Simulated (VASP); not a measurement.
# C₂H₅Br: training a force field on the fly along a reaction coordinate

C₂H₅Br, molecule in box, 8 atoms in the cell. PBE, machine-learned force field trained on the fly; PAW potentials C, Br, H (PBE set).

## Input

INCAR.step1:
```
ALGO = Fast ; ANDERSEN_PROB = 0.1
EDIFF = 1E-5 ; ENCUT = 400
IBRION = 0 ; INCREM = 0.0
ISIF = 2 ; ISMEAR = 0
ISYM = 0 ; LCHARG = F
LREAL = F ; LWAVE = F
MDALGO = 1 ; ML_CTIFOR = 1E-6
ML_ICRITERIA = 0 ; ML_LMLFF = T
ML_MODE = train ; ML_NMDINT = 1
ML_WTSIF = 1E-10 ; NELM = 100
NELMIN = 4 ; NSW = 160
POTIM = 0.7 ; PREC = Normal
RANDOM_SEED = 605653 0 0 ; SIGMA = 0.05
TEBEG = 300
```

INCAR.step2:
```
ALGO = Fast ; ANDERSEN_PROB = 0.1
EDIFF = 1E-5 ; ENCUT = 400
IBRION = 0 ; INCREM = 0.00060213859
ISIF = 2 ; ISMEAR = 0
ISYM = 0 ; LCHARG = F
LREAL = F ; LWAVE = F
MDALGO = 1 ; ML_CTIFOR = 0.02
ML_LMLFF = T ; ML_MODE = train
ML_NMDINT = 2 ; ML_WTSIF = 1E-10
NELM = 100 ; NELMIN = 4
NSW = 4000 ; POTIM = 0.7
PREC = Normal ; RANDOM_SEED = 497363 0 0
SIGMA = 0.05 ; TEBEG = 390
```

INCAR.step3, as INCAR.step2 but for:
```
- INCREM = 0.00060213859
- RANDOM_SEED = 497363 0 0
+ INCREM = -0.00060213859
+ RANDOM_SEED = 27783 0 0
```

INCAR.step4:
```
ALGO = Fast ; EDIFF = 1E-5
ENCUT = 400 ; ISMEAR = 0
ISYM = 0 ; LCHARG = F
LREAL = F ; LWAVE = F
ML_LMLFF = T ; ML_MODE = refit
ML_WTSIF = 1E-10 ; NELM = 100
NELMIN = 4 ; PREC = Normal
SIGMA = 0.05
```

INCAR.step5:
```
ANDERSEN_PROB = 0.014 ; ENCUT = 400
IBRION = 0 ; INCREM = 0.00066904288
ISIF = 2 ; ISMEAR = 0
ISYM = 0 ; LBLUEOUT = T
LCHARG = F ; LWAVE = F
MDALGO = 1 ; ML_LMLFF = T
ML_MODE = run ; ML_OUTBLOCK = 10
NSW = 3600 ; NWRITE = 0
POTIM = 0.7 ; PREC = Normal
RANDOM_SEED = 557312 0 0 ; SIGMA = 0.05
TEBEG = 300
```

INCAR.step6:
```
ENCUT = 400 ; IBRION = -1
ISMEAR = 0 ; ISYM = 0
LCHARG = F ; LWAVE = F
ML_LMLFF = T ; ML_MODE = run
NSW = 0 ; NWRITE = 2
PREC = Normal ; SIGMA = 0.05
```

INCAR.step7:
```
ALGO = Fast ; EDIFF = 1E-5
ENCUT = 400 ; ISMEAR = 0
ISYM = 0 ; LCHARG = F
LREAL = F ; LWAVE = F
NELM = 100 ; NELMIN = 4
PREC = Normal ; SIGMA = 0.05
```

KPOINTS:
```
k-points
0
Gamma
  1 1 1
```

ICONST:
```
T 5 1 2 3 0
```

POSCAR.step1:
```
H5C2Br
1.0
    9.0000000000      0.0000000000      0.0000000000
    0.0000000000      9.5000000000      0.0000000000
    0.0000000000      0.0000000000      8.5000000000
C Br H
2 1 5
Direct
    0.4587713500      0.6020177200      0.4629201400
    0.5334491300      0.4726177200      0.5277789700
    0.5335614300      0.3191191200      0.3754482100
    0.3502047000      0.5732072000      0.4146260200
    0.5245491400      0.6494177200      0.3690495600
    0.4416935900      0.6808808800      0.5544260200
    0.4768899600      0.4310782200      0.6309504400
    0.6497953000      0.4906128900      0.5561622000
```

POSCAR.step6:
```
H5C2Br
   1.00000000000000
     9.0000000000000000    0.0000000000000000    0.0000000000000000
     0.0000000000000000    9.5000000000000000    0.0000000000000000
     0.0000000000000000    0.0000000000000000    8.5000000000000000
  C               Br              H
     2     1     5
Direct
  0.5550027700    0.5592936200    0.5607466700
  0.4362722900    0.4731860900    0.4756081900
  0.5331797900    0.3270675900    0.3667779400
  0.6226202000    0.6066711000    0.4689026800
  0.6210067200    0.4930898300    0.6422256500
  0.5017958900    0.6427104600    0.6276897900
  0.3899822500    0.5346162400    0.3796253500
  0.3495779100    0.4193275400    0.5511889000
```

POSCAR.step8:
```
H5C2Br
   1.00000000000000
     9.0000000000000000    0.0000000000000000    0.0000000000000000
     0.0000000000000000    9.5000000000000000    0.0000000000000000
     0.0000000000000000    0.0000000000000000    8.5000000000000000
  C               Br              H
     2     1     5
Direct
  0.5700168600    0.6086735000    0.4705554500
  0.4552418400    0.5081020900    0.3973187600
  0.5271993100    0.3111020400    0.3975341600
  0.5836119600    0.7033296900    0.3901763200
  0.6781544000    0.5559781800    0.5136539600
  0.5216986300    0.6474778500    0.5896110500
  0.4202973000    0.5379593400    0.2800237600
  0.3509075800    0.5149036500    0.4622430700
```

Commands (each step's output is kept before the next begins):
```
cat potpaw_PBE.64/C/POTCAR potpaw_PBE.64/Br/POTCAR potpaw_PBE.64/H/POTCAR > POTCAR
cp INCAR.step1 INCAR
cp POSCAR.step1 POSCAR
mpirun -np 4 vasp_gam > vasp.out
cp ML_ABN ../ML_AB
cp CONTCAR POSCAR
cp ../ML_AB ML_AB
cp INCAR.step2 INCAR
mpirun -np 4 vasp_gam > vasp.out
cp ML_ABN ../ML_AB
cp CONTCAR POSCAR
cp ../ML_AB ML_AB
cp INCAR.step3 INCAR
mpirun -np 4 vasp_gam > vasp.out
cp ML_ABN ../ML_AB
cp ML_FFN ../ML_FF.bayes
cp CONTCAR POSCAR
cp ../ML_AB ML_AB
cp INCAR.step4 INCAR
mpirun -np 4 vasp_gam > vasp.out
cp ML_FFN ../ML_FF
cp ../ML_FF ML_FF
cp INCAR.step5 INCAR
mpirun -np 4 vasp_gam > vasp.out
cp XDATCAR ../XDATCAR.path
# POSCAR: frame 29 of ../XDATCAR.path
cp INCAR.step6 INCAR
cp POSCAR.step6 POSCAR
mpirun -np 4 vasp_gam > vasp.out
rm ML_AB
# POSCAR: frame 29 of ../XDATCAR.path
cp INCAR.step7 INCAR
mpirun -np 4 vasp_gam > vasp.out
# POSCAR: frame 180 of ../XDATCAR.path
cp INCAR.step6 INCAR
cp POSCAR.step8 POSCAR
mpirun -np 4 vasp_gam > vasp.out
# POSCAR: frame 180 of ../XDATCAR.path
cp INCAR.step7 INCAR
mpirun -np 4 vasp_gam > vasp.out
```

## Result

- Force error of the fit (eV/Å): 0.008
- Energy error of the fit (eV/atom): 0.0001
- DFT steps: 713

The training runs are MD at 300 to 390 K, 5.7 ps in all.

Reaction coordinate: torsion H5-C1-C2-Br3.

Between a frame near the start and one halfway, the force field gives 0.229 eV and DFT 0.232 eV.

ICONST:
```
T 5 1 2 3 0
```

ML_LOGFILE.step1:
```
# STATUS This line describes the overall status of each step.
# STATUS
# STATUS nstep ..... MD time step or input structure counter
# STATUS state ..... One-word description of step action
# STATUS             - "accurate"  (1) : Errors are low, force field is used
# STATUS             - "threshold" (2) : Errors exceeded threshold, structure is sampled from ab initio
# STATUS             - "learning"  (3) : Stored configurations are used for training force field
# STATUS             - "critical"  (4) : Errors are high, ab initio sampling and learning is enforced
# STATUS             - "predict"   (5) : Force field is used in prediction mode only, no error checking
# STATUS             - "predfast"  (6) : Prediction mode only, no error checking, no error estimates
# STATUS             - "interval"  (7) : Errors exceeded threshold, but too close to last sampling (ML_NMDINT)
# STATUS is ........ Integer representation of above one-word description (integer in parenthesis)
# STATUS doabin .... Perform ab initio calculation (T/F)
# STATUS iff ....... Force field available (T/F, False after startup hints to possible convergence problems)
[... 34 lines left out ...]
BEEF                  157   8.91157189E-06   1.04547322E-02   4.54180691E-03   1.00000000E-06   9.99925484E-02   6.10272125E-02
BEEF                  158   8.76612462E-06   1.02835551E-02   4.60781879E-03   1.00000000E-06   1.02676164E-01   6.21175768E-02
BEEF                  159   9.40361536E-06   1.10183627E-02   5.10381948E-03   1.00000000E-06   1.05873192E-01   6.44828129E-02
BEEF                  160   9.59862250E-06   1.09292435E-02   5.18034827E-03   1.00000000E-06   1.06822275E-01   6.51637264E-02
ERR                   157   1.74985099E-04   1.73930369E-02   1.08162855E+00
ERR                   158   1.74746212E-04   1.74035733E-02   1.10584033E+00
ERR                   159   1.75324907E-04   1.74434516E-02   1.15164124E+00
ERR                   160   1.78438863E-04   1.74636204E-02   1.15615881E+00
```

ML_LOGFILE.step2:
```
# STATUS This line describes the overall status of each step.
# STATUS
# STATUS nstep ..... MD time step or input structure counter
# STATUS state ..... One-word description of step action
# STATUS             - "accurate"  (1) : Errors are low, force field is used
# STATUS             - "threshold" (2) : Errors exceeded threshold, structure is sampled from ab initio
# STATUS             - "learning"  (3) : Stored configurations are used for training force field
# STATUS             - "critical"  (4) : Errors are high, ab initio sampling and learning is enforced
# STATUS             - "predict"   (5) : Force field is used in prediction mode only, no error checking
# STATUS             - "predfast"  (6) : Prediction mode only, no error checking, no error estimates
# STATUS             - "interval"  (7) : Errors exceeded threshold, but too close to last sampling (ML_NMDINT)
# STATUS is ........ Integer representation of above one-word description (integer in parenthesis)
# STATUS doabin .... Perform ab initio calculation (T/F)
# STATUS iff ....... Force field available (T/F, False after startup hints to possible convergence problems)
[... 34 lines left out ...]
BEEF                 3997   1.09017936E-05   7.43139855E-03   3.10728769E-03   1.10948819E-02   5.60314841E-02   3.33646389E-02
BEEF                 3998   1.09495345E-05   7.22537830E-03   3.08334893E-03   1.10948819E-02   5.64283509E-02   3.33927941E-02
BEEF                 3999   1.11540020E-05   7.19243819E-03   3.11236213E-03   1.10948819E-02   5.68697735E-02   3.34980179E-02
BEEF                 4000   1.15223502E-05   7.61915037E-03   3.31671845E-03   1.07503861E-02   5.77474181E-02   3.39213896E-02
ERR                  3130   2.54774415E-04   2.05043460E-02   8.86789717E-01
ERR                  3679   2.56714396E-04   2.06591346E-02   8.86681404E-01
ERR                  3698   2.56930638E-04   2.06887296E-02   8.82717849E-01
ERR                  4000   2.54955534E-04   2.07245996E-02   8.77199250E-01
```

ML_LOGFILE.step3:
```
# STATUS This line describes the overall status of each step.
# STATUS
# STATUS nstep ..... MD time step or input structure counter
# STATUS state ..... One-word description of step action
# STATUS             - "accurate"  (1) : Errors are low, force field is used
# STATUS             - "threshold" (2) : Errors exceeded threshold, structure is sampled from ab initio
# STATUS             - "learning"  (3) : Stored configurations are used for training force field
# STATUS             - "critical"  (4) : Errors are high, ab initio sampling and learning is enforced
# STATUS             - "predict"   (5) : Force field is used in prediction mode only, no error checking
# STATUS             - "predfast"  (6) : Prediction mode only, no error checking, no error estimates
# STATUS             - "interval"  (7) : Errors exceeded threshold, but too close to last sampling (ML_NMDINT)
# STATUS is ........ Integer representation of above one-word description (integer in parenthesis)
# STATUS doabin .... Perform ab initio calculation (T/F)
# STATUS iff ....... Force field available (T/F, False after startup hints to possible convergence problems)
[... 31 lines left out ...]
SPRSC                4000       711       711 C        343       341 Br       197       196 H        766       762
BEEF                 3997   8.72087987E-06   5.71716590E-03   2.54175597E-03   2.00000000E-02   6.07160680E-02   3.27452890E-02
BEEF                 3998   8.92623237E-06   6.01405001E-03   2.64359954E-03   2.00000000E-02   6.09196294E-02   3.29661496E-02
BEEF                 3999   9.09357449E-06   6.14058159E-03   2.72089315E-03   2.00000000E-02   6.09918720E-02   3.30694665E-02
BEEF                 4000   9.27510294E-06   6.12769719E-03   2.79197643E-03   2.00000000E-02   6.03824866E-02   3.29134567E-02
ERR                     0   2.56423583E-04   2.07381666E-02   8.77360510E-01
ERR                  4000   2.57276105E-04   2.07428117E-02   8.81095056E-01
```

ML_LOGFILE.step4:
```
# STATUS This line describes the overall status of each step.
# STATUS
# STATUS nstep ..... MD time step or input structure counter
# STATUS state ..... One-word description of step action
# STATUS             - "accurate"  (1) : Errors are low, force field is used
# STATUS             - "threshold" (2) : Errors exceeded threshold, structure is sampled from ab initio
# STATUS             - "learning"  (3) : Stored configurations are used for training force field
# STATUS             - "critical"  (4) : Errors are high, ab initio sampling and learning is enforced
# STATUS             - "predict"   (5) : Force field is used in prediction mode only, no error checking
# STATUS             - "predfast"  (6) : Prediction mode only, no error checking, no error estimates
# STATUS             - "interval"  (7) : Errors exceeded threshold, but too close to last sampling (ML_NMDINT)
# STATUS is ........ Integer representation of above one-word description (integer in parenthesis)
# STATUS doabin .... Perform ab initio calculation (T/F)
# STATUS iff ....... Force field available (T/F, False after startup hints to possible convergence problems)
[... 20 lines left out ...]
# BEEF bee_ave_stress ... Bayesian error estimate of stresses (average) (kB)
# BEEF              nstep       bee_energy    bee_max_force    bee_ave_force        threshold   bee_max_stress   bee_ave_stress
# BEEF                  2                3                4                5                6                7                8
# SPRSC This line shows the results of sparsification regarding the number
# SPRSC of reference structures and local reference configurations.
# SPRSC
STATUS                  0  learning  3      T      F         0         0
STATUS                  1  accurate  1      F      T         1         1
SPRSC                   0       711       711 C        341       341 Br       196       196 H        762       762
ERR                     0   1.11454297E-04   8.41483830E-03   9.90219943E-01
```

Limits: the nuclei move classically.

VASP 6.6.1 took 1081 s on 4 cores (Intel Xeon 6975P-C (Granite Rapids)), a shared host.
